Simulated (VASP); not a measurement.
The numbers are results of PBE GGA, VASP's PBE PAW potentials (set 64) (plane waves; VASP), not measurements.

Input for VASP

**INCAR**
```
! general
SYSTEM  = NiSb
PREC    = Accurate
ENCUT   = 480
LREAL   = .False.   ! projection in real space or not
LASPH   = .True.

! electronic loop
EDIFF   = 1E-7   ! SCF stop (eV)
NELM    = 100
ALGO    = Normal   ! blocked Davidson
LMAXMIX = 4   ! l cut-off of mixed one-centre charges

! smearing
ISMEAR  = 1   ! Methfessel-Paxton
SIGMA   = 0.1

! functional
GGA     = PE

! ions
ISIF    = 2   ! forces and stress, cell fixed

! output
LWAVE   = .False.
LCHARG  = .False.
```

**POSCAR**
```
NiSb
3.9712890
  0.4999999711  -0.8660253962   0.0000000000
  0.4999999711   0.8660253962   0.0000000000
  0.0000000000   0.0000000000   1.2996509637
Ni Sb
2 2
Cartesian
  0.0000000000   0.0000000000   0.6498254818
  0.0000000000   0.0000000000   0.0000000000
  0.4999999711   0.2886757094   0.3249127409
  0.4999999711  -0.2886757094   0.9243767406
```

### KPOINTS
```
Automatic mesh
0
Gamma
8 8 6
0 0 0
```

POTCAR, in this order: Ni Sb (PBE.64 set). Program: vasp_std.

Output of the run:

OSZICAR:
```
       N       E                     dE             d eps       ncg     rms          rms(c)
DAV:   1     0.164292427073E+03    0.16429E+03   -0.11943E+04  1900   0.151E+03
DAV:   2    -0.123922054797E+02   -0.17668E+03   -0.17196E+03  1915   0.313E+02
DAV:   3    -0.213076287906E+02   -0.89154E+01   -0.86153E+01  2202   0.858E+01
DAV:   4    -0.215738046038E+02   -0.26618E+00   -0.26446E+00  2158   0.142E+01
DAV:   5    -0.215818663221E+02   -0.80617E-02   -0.80576E-02  2372   0.258E+00    0.131E+01
DAV:   6    -0.244048417304E+02   -0.28230E+01   -0.36456E+01  2055   0.109E+02    0.178E+01
DAV:   7    -0.201861641479E+02    0.42187E+01   -0.13969E+01  2074   0.768E+01    0.389E+00
DAV:   8    -0.202839292859E+02   -0.97765E-01   -0.18399E+00  2845   0.204E+01    0.368E+00
DAV:   9    -0.203056075499E+02   -0.21678E-01   -0.12748E+00  2688   0.315E+01    0.400E+00
DAV:  10    -0.201780404301E+02    0.12757E+00   -0.55743E-01  2713   0.162E+01    0.581E-01
DAV:  11    -0.201803504039E+02   -0.23100E-02   -0.24775E-02  2026   0.137E+00    0.421E-01
DAV:  12    -0.201818014196E+02   -0.14510E-02   -0.55941E-03  2140   0.139E+00    0.394E-01
DAV:  13    -0.201800558914E+02    0.17455E-02   -0.52628E-03  2154   0.145E+00    0.532E-02
DAV:  14    -0.201800846796E+02   -0.28788E-04   -0.36113E-04  2077   0.179E-01    0.376E-02
DAV:  15    -0.201800773733E+02    0.73064E-05   -0.23080E-05  2207   0.813E-02    0.148E-02
DAV:  16    -0.201800760034E+02    0.13699E-05   -0.45923E-06  2701   0.297E-02    0.466E-03
DAV:  17    -0.201800762741E+02   -0.27069E-06   -0.94789E-07  2134   0.158E-02    0.332E-03
DAV:  18    -0.201800763865E+02   -0.11242E-06   -0.12892E-07  1114   0.656E-03    0.120E-03
DAV:  19    -0.201800764287E+02   -0.42196E-07   -0.22783E-08  1076   0.201E-03
   1 F= -.20180076E+02 E0= -.20179791E+02  d E =-.855993E-03
```

OUTCAR:
```
------------------------ aborting loop because EDIFF is reached ----------------------------------------
  FORCE on cell =-STRESS in cart. coord.  units (eV):
  Direction    XX          YY          ZZ          XY          YZ          ZX
  --------------------------------------------------------------------------------------
  Total        0.5284655      0.5284655      0.3077220      0.0000000     -0.0000000      0.0000000
  in kB       12.0108960     12.0108972      6.9938659      0.0000000     -0.0000000      0.0000000
  external PRESSURE =      10.3385530 kB  Pullay stress =       0.0000000 kB
  volume of cell :       70.49
      direct lattice vectors                 reciprocal lattice vectors
     1.985644385 -3.439237129  0.000000000     0.251807425 -0.145381078  0.000000000
     1.985644385  3.439237129  0.000000000     0.251807425  0.145381078  0.000000000
     0.000000000  0.000000000  5.161289576     0.000000000  0.000000000  0.193750028
 POSITION                                       TOTAL-FORCE (eV/Angst)
 -----------------------------------------------------------------------------------
      0.00000      0.00000      2.58064         0.000000     -0.000000     -0.387013
      0.00000      0.00000      0.00000         0.000000     -0.000000     -0.283380
      1.98564      1.14641      1.29032         0.000000      0.000000     -0.613772
      1.98564     -1.14641      3.67097        -0.000000     -0.000000      1.284165
 -----------------------------------------------------------------------------------
    total drift:                                0.000000     -0.000007     -0.000408
  FREE ENERGIE OF THE ION-ELECTRON SYSTEM (eV)
  ---------------------------------------------------
  free  energy   TOTEN  =       -20.1800764287 eV

  energy  without entropy=      -20.1792204353  energy(sigma->0) =      -20.17979110
```
(Selected blocks of OUTCAR.)

The compound is NiSb in the NiAs type structure. This cell was strained or had an atom moved on purpose. The run is not spin-polarised, so no magnetic state was tried.
